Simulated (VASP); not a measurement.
# RbGe (C2/c) in VASP: single point with PBE

Aim: the single point of RbGe with PBE.

Program: VASP 6.6.1. These are calculated values, not measurements. Logs are shortened: lines on timing, memory, paths and dates and some standing lists are left out, and cuts for length are marked.

## (1) The cell of the first run

It takes space group C2/c (No. 15, monoclinic). The conventional cell has a = 6.673 Å, b = 4.876 Å, c = 7.307 Å, α = 90.00°, β = 99.54°, γ = 90.00°. Rb (site symmetry -1) has 4 Ge at 2.78 to 2.79 Å within 3.7 Å. Within 3.8 Å of Ge (site symmetry 2) lie 4 Rb at 2.78 to 2.79 Å and 2 Ge at 3.74 Å.

## (2) Single point, PBE

Contents of INCAR:

```
ALGO = Normal
EDIFF = 1E-6
ENCUT = 500
GGA = PE
GGA_COMPAT = False
ISIF = 2
ISMEAR = 0
LASPH = True
LCHARG = False
LREAL = False
LWAVE = False
NBANDS = 31
NELM = 120
PREC = Accurate
SIGMA = 0.1
```

Contents of KPOINTS:

```
k-points
0
Gamma
  6 6 4
```

Contents of POSCAR:

```
RbGe
1.0
    3.3365326639     -2.4381614312      0.0000000000
    3.3365326639      2.4381614312      0.0000000000
   -1.2110736641      0.0000000000      7.2061611396
Rb Ge
2 2
Direct
    0.0000000000      0.5000000000      0.0000000000
    0.5000000000      0.0000000000      0.5000000000
    0.5816000000      0.4184000000      0.2500000000
    0.4184000000      0.5816000000      0.7500000000
```

Potentials or basis: VASP PAW PBE potentials, release 64 (Rb_sv, Ge_d).

Run with:

```console
$ cat potpaw_PBE.64/Rb_sv/POTCAR potpaw_PBE.64/Ge_d/POTCAR > POTCAR
$ mpirun -np 1 vasp_std > vasp.out
```

OUTCAR:

```text
EDIFF = 1E-6
   ENCUT = 500
   GGA = PE
   ISIF = 2
   ISMEAR = 0
   LASPH = True
   LREAL = False
   NELM = 120
   PREC = Accurate

 ion  position               nearest neighbor table
   1  0.000  0.500  0.000-   3 2.78   4 2.78   4 2.79   3 2.79   4 3.97   3 3.97   2 4.39   2 4.39
                             2 4.39   2 4.39   2 4.52   2 4.52   2 5.34   2 5.34
   2  0.500  0.000  0.500-   4 2.78   3 2.78   4 2.79   3 2.79   4 3.97   3 3.97   1 4.39   1 4.39
                             1 4.39   1 4.39   1 4.52   1 4.52   1 5.34   1 5.34
   3  0.582  0.418  0.250-   2 2.78   1 2.78   2 2.79   1 2.79   1 3.97   2 3.97
   4  0.418  0.582  0.750-   1 2.78   2 2.78   2 2.79   1 2.79   1 3.97   2 3.97

  LATTYP: Found a base centered monoclinic cell.
 ALAT       =     6.6730653278
 B/A-ratio  =     0.7307470589
 C/A-ratio  =     1.0950319242
 COS(beta)  =    -0.1657365915

  Lattice vectors:

 A1 = (   3.3365326639,  -2.4381614312,   0.0000000000)
 A2 = (   3.3365326639,   2.4381614312,   0.0000000000)
 A3 = (  -1.2110736641,   0.0000000000,   7.2061611396)

Analysis of symmetry for initial positions (statically):
=====================================================================
 Subroutine PRICEL returns:
 Original cell was already a primitive cell.

 Routine SETGRP: Setting up the symmetry group for a
 base centered monoclinic supercell.

 Subroutine GETGRP returns: Found  4 space group operations
 (whereof  2 operations were pure point group operations)
 out of a pool of  4 trial point group operations.

The static configuration has the point symmetry S_2 .
 The point group associated with its full space group is C_2h.

Analysis of symmetry for dynamics (positions and initial velocities):
=====================================================================
 Subroutine PRICEL returns:
 Original cell was already a primitive cell.

 Routine SETGRP: Setting up the symmetry group for a
 base centered monoclinic supercell.

 Subroutine GETGRP returns: Found  4 space group operations
 (whereof  2 operations were pure point group operations)
 out of a pool of  4 trial point group operations.

The dynamic configuration has the point symmetry S_2 .
 The point group associated with its full space group is C_2h.

 Subroutine INISYM returns: Found  4 space group operations
 (whereof  2 operations are pure point group operations),
 and found     1 'primitive' translations

----------------------------------------------------------------------------------------

                                     Primitive cell

  volume of cell :     117.2443

  direct lattice vectors                    reciprocal lattice vectors
     3.336532664 -2.438161431  0.000000000     0.149856168 -0.205072557  0.025184957
     3.336532664  2.438161431  0.000000000     0.149856168  0.205072557  0.025184957
    -1.211073664  0.000000000  7.206161140     0.000000000  0.000000000  0.138770141

  length of vectors
     4.132442544  4.132442544  7.307219566     0.255236962  0.255236962  0.138770141

  position of ions in fractional coordinates (direct lattice)
     0.000000000  0.500000000  0.000000000
     0.500000000  0.000000000  0.500000000
     0.581600000  0.418400000  0.250000000
     0.418400000  0.581600000  0.750000000

  ion indices of the primitive-cell ions
   primitive index   ion index
                 1           1
                 2           2
                 3           3
                 4           4

----------------------------------------------------------------------------------------

 KPOINTS: k-points

Automatic generation of k-mesh.
 Grid dimensions read from file:
 generate k-points for:    6    6    4

 Generating k-lattice:

  Cartesian coordinates                     Fractional coordinates (reciprocal lattice)
     0.024976028 -0.034178760  0.004197493     0.166666667  0.000000000  0.000000000
     0.024976028  0.034178760  0.004197493     0.000000000  0.166666667  0.000000000
     0.000000000  0.000000000  0.034692535     0.000000000  0.000000000  0.250000000

  Length of vectors
     0.042539494  0.042539494  0.034692535

  Shift w.r.t. Gamma in fractional coordinates (k-lattice)
     0.000000000  0.000000000  0.000000000

 Subroutine IBZKPT returns following result:
 ===========================================

 Found     47 irreducible k-points:

 Following reciprocal coordinates:
            Coordinates               Weight
  0.000000  0.000000  0.000000      1.000000
  0.166667  0.000000 -0.000000      4.000000
  0.333333  0.000000 -0.000000      4.000000
  0.500000  0.000000  0.000000      2.000000
  0.166667  0.166667  0.000000      2.000000
  0.333333  0.166667 -0.000000      4.000000
[... 16 lines left out ...]
 -0.333333  0.166667  0.250000      4.000000
 -0.166667  0.166667  0.250000      4.000000
 [... further k-points ...]
   k-points           NKPTS =     47   k-points in BZ     NKDIM =     47   number of bands    NBANDS=     31
   number of dos      NEDOS =    301   number of ions     NIONS =      4
   total plane-waves  NPLWV =  48600
   dimension x,y,z NGX =    30 NGY =   30 NGZ =   54
   dimension x,y,z NGXF=    60 NGYF=   60 NGZF=  108
   ions per type =               2   2
   NGX,Y,Z   is equivalent  to a cutoff of  12.07, 12.07, 12.29 a.u.
   NGXF,Y,Z  is equivalent  to a cutoff of  24.14, 24.14, 24.57 a.u.
 SYSTEM =  unknown system
   PREC   = accura    normal or accurate (medium, high low for compatibility)
   ISTART =      0    job   : 0-new  1-cont  2-samecut
   ICHARG =      2    charge: 1-file 2-atom 10-const
   ISPIN  =      1    spin polarized calculation?
   LNONCOLLINEAR =      F non collinear calculations
   LSORBIT =      F    spin-orbit coupling
   LASPH  =      T    aspherical Exc in radial PAW
   ENCUT  =  500.0 eV  36.75 Ry    6.06 a.u.   7.53  7.53 13.32*2*pi/ulx,y,z
   NELM   =    120;   NELMIN=  2; NELMDL= -5     # of ELM steps
   EDIFF  = 0.1E-05   stopping-criterion for ELM
   LREAL  =      F    real-space projection
   EDIFFG = 0.1E-04   stopping-criterion for IOM
   NSW    =      0    number of steps for IOM
   IBRION =     -1    ionic relax: 0-MD 1-quasi-New 2-CG
   NFREE  =      0    steps in history (QN), initial steepest desc. (CG)
   ISIF   =      2    stress and relaxation
   ISYM   =      2    0-nonsym 1-usesym 2-fastsym
   POTIM  = 0.5000    time-step for ionic-motion
   TEBEG  =    0.0;   TEEND  =   0.0 temperature during run
   PSTRESS=    0.0 pullay stress
   NELECT =      46.0000    total number of electrons
   NUPDOWN=      -1.0000    fix difference up-down
   EMIN   =  10.00;   EMAX   =-10.00  energy-range for DOS
   EFERMI =   0.00;   METHOD = LEGACY
   ISMEAR =     0;   SIGMA  =   0.10  broadening in eV -4-tet -1-fermi 0-gaus
   EFERMI_NEDOS =   21; number of points for ismear=-14 and -15
   IALGO  =     38    algorithm
   IMIX   =      4    mixing-type and parameters
     AMIX     =   0.40;   BMIX     =  1.00
     AMIX_MAG =   1.60;   BMIX_MAG =  1.00
  volume/ion in A,a.u.               =      29.31       197.80
  Fermi-wavevector in a.u.,A,eV,Ry     =   1.198478  2.264796 19.542731  1.436350
  Thomas-Fermi vector in A             =   2.334366
   LORBIT       =      0    0 simple, 1 ext, 2 COOP (PROOUT), +10 PAW based schemes
   GGA     = PE    functional components
   LHFCALC =     F    Hartree Fock is set to
   AEXX    =    0.0000 exact exchange contribution
   IVDW    =     0    specifies the selected vdW correction
   LEPSILON=     F    determine dielectric tensor
   LRPA    =     F    only Hartree local field effects (RPA)
 non-spin polarized calculation
 Gauss-broadening in eV      SIGMA  =   0.10
  energy-cutoff  :      500.00
  volume of cell :      117.24
 maximum number of plane-waves:      2998
   NGX = 15   NGY = 15   NGZ = 27

 number of electron      46.0000025 magnetization

 Free energy of the ion-electron system (eV)
  ---------------------------------------------------
  ext. energy  EPLUGINS =         0.00000000
  ---------------------------------------------------
  free energy    TOTEN  =        -4.53299809 eV

  energy without entropy =       -4.51100209  energy(sigma->0) =       -4.52200009

 E-fermi :   2.6159     XC(G=0):  -8.9578

 val. band max:        2.5900659871   @ k =  -0.3333   0.5000   0.2500
 cond. band min:       2.6404747048   @ k =  -0.1667   0.1667   0.2500
 fundamental gap:      0.0504087177
 Fermi energy:         2.6158607696

 k-point     1 :       0.0000    0.0000    0.0000
  band No.  band energies     occupation
      1     -24.4826      2.00000
      2     -24.4436      2.00000
      3     -22.0531      2.00000
      4     -22.0455      2.00000
      5     -22.0347      2.00000
      6     -22.0275      2.00000
[... 23 lines left out ...]
     30       7.3779      0.00000
     31       7.9851      0.00000

 k-point     2 :       0.1667    0.0000   -0.0000
  band No.  band energies     occupation
      1     -24.4738      2.00000
      2     -24.4403      2.00000
      3     -22.0500      2.00000
      4     -22.0456      2.00000
      5     -22.0345      2.00000
      6     -22.0272      2.00000
[... 23 lines left out ...]
     30       7.7577      0.00000
     31       8.3330      0.00000

 k-point     3 :       0.3333    0.0000   -0.0000
  band No.  band energies     occupation
      1     -24.4544      2.00000
      2     -24.4352      2.00000
      3     -22.0476      2.00000
      4     -22.0417      2.00000
      5     -22.0343      2.00000
      6     -22.0267      2.00000
[... 23 lines left out ...]
     30       8.5733      0.00000
     31       8.7587      0.00000

 k-point     4 :       0.5000    0.0000    0.0000
  band No.  band energies     occupation
      1     -24.4407      2.00000
      2     -24.4366      2.00000
      3     -22.0478      2.00000
      4     -22.0384      2.00000
      5     -22.0343      2.00000
      6     -22.0264      2.00000
[... 635 lines left out ...]
     30       8.7025      0.00000
     31       9.1758      0.00000

 k-point    23 :      -0.3333    0.1667    0.2500
  band No.  band energies     occupation
      1     -24.4434      2.00000
      2     -24.4340      2.00000
      3     -22.0466      2.00000
      4     -22.0391      2.00000
      5     -22.0328      2.00000
      6     -22.0275      2.00000
[... 23 lines left out ...]
     30       8.7062      0.00000
     31       8.9644      0.00000

 k-point    24 :      -0.1667    0.1667    0.2500
  band No.  band energies     occupation
      1     -24.4598      2.00000
      2     -24.4406      2.00000
      3     -22.0483      2.00000
      4     -22.0440      2.00000
      5     -22.0332      2.00000
      6     -22.0281      2.00000
[... 23 lines left out ...]
     30       8.5598      0.00000
     31       8.7339      0.00000

 [... further k-points ...]

------------------------ aborting loop because EDIFF is reached ----------------------------------------

  FORCE on cell =-STRESS in cart. coord.  units (eV):
  Direction    XX          YY          ZZ          XY          YZ          ZX
  --------------------------------------------------------------------------------------
  -------------------------------------------------------------------------------------
  Total       11.4741563      7.0174196     13.9916688      0.0000000      0.0000000     -1.4346840
  in kB      156.7976468     95.8950584    191.2001800      0.0000000      0.0000000    -19.6053696
  external PRESSURE =     147.9642951 kB  Pullay stress =       0.0000000 kB

 VOLUME and BASIS-vectors are now :
 -----------------------------------------------------------------------------
  energy-cutoff  :      500.00
  volume of cell :      117.24
      direct lattice vectors                 reciprocal lattice vectors
     3.336532664 -2.438161431  0.000000000     0.149856168 -0.205072557  0.025184957
     3.336532664  2.438161431  0.000000000     0.149856168  0.205072557  0.025184957
    -1.211073664  0.000000000  7.206161140     0.000000000  0.000000000  0.138770141

 POSITION                                       TOTAL-FORCE (eV/Angst)
 -----------------------------------------------------------------------------------
      1.66827      1.21908      0.00000        -0.000000     -0.000000      0.000000
      1.06273     -1.21908      3.60308        -0.000000     -0.000000      0.000000
      3.03376     -0.39791      1.80154         0.000000     -0.832715      0.000000
      2.42823      0.39791      5.40462        -0.000000      0.832715      0.000000
 -----------------------------------------------------------------------------------
    total drift:                                0.000000     -0.000000      0.000000

  FREE ENERGIE OF THE ION-ELECTRON SYSTEM (eV)
  ---------------------------------------------------
  free  energy   TOTEN  =        -4.5329980889 eV

  energy  without entropy=       -4.5110020934  energy(sigma->0) =       -4.52200009
```

Wall time 63 s (1 thread of AMD EPYC 9R45 (Zen 5), shared host); peak memory 0.25 GiB.

What came out:

| Quantity | Value |
| --- | --- |
| Free energy | -4.5330 eV |
| Pressure | 14.8 GPa |
| Largest force | 0.833 eV/Å |
| Band gap on the k mesh | zero (bands 23 and 24 overlap by 0.92 eV) |

Forces on the atoms (eV/Å):
```
Rb   0.000  0.000  0.000
Rb   0.000  0.000  0.000
Ge   0.000 -0.833  0.000
Ge   0.000  0.833  0.000
```

Stress tensor (GPa, compression positive):
```
15.68  0.00 -1.96
 0.00  9.59  0.00
-1.96  0.00 19.12
```

Caveat: the cell stands under pressure.
